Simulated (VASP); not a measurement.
Here is the system:

```
CELL_PARAMETERS angstrom
      1.62918    -4.60033     0.00000
      1.62918     4.60033     0.00000
      0.00000     0.00000     3.28792
ATOMIC_POSITIONS crystal
  P  0.12012 0.87988 0.98736
  P  0.37988 0.62012 0.48736
  P  0.62012 0.37988 0.51264
  P  0.87988 0.12012 0.01264
```

All values below come from PBE GGA, VASP's PBE PAW potentials (set 64) (plane waves; VASP). Settings: 500 eV cut-off, 10×10×9 Γ-centred mesh, first-order Methfessel-Paxton smearing of 0.10 eV, potentials P.

Energy and stress use the plane-wave basis of the starting cell.

### Question
The ions, cell shape and volume at an external pressure of 45.0 GPa are relaxed. Predict the relaxed structure.

### Answer

```
CELL_PARAMETERS angstrom
      1.59329    -4.46709     0.00000
      1.59329     4.46709     0.00000
      0.00000     0.00000     3.21272
ATOMIC_POSITIONS crystal
  P  0.12274 0.87726 0.99965
  P  0.37726 0.62274 0.49965
  P  0.62274 0.37726 0.50035
  P  0.87726 0.12274 0.00035
```
Space group Fmmm (69), at a tolerance of 0.03 Å.

### Question
How do energy and volume change from the first to the last step?

### Answer
The energy (σ→0) changes by +202.3 meV/atom and the volume by -7.2 %, in 14 ionic steps.

The start is phosphorus in a compressed black-phosphorus structure. This run relaxes it under an external pressure of 45 GPa, where real phosphorus is simple cubic. The relaxed cell comes close to that structure, with a slight distortion left. Symmetry was kept, so distortions that lower it aren't found.
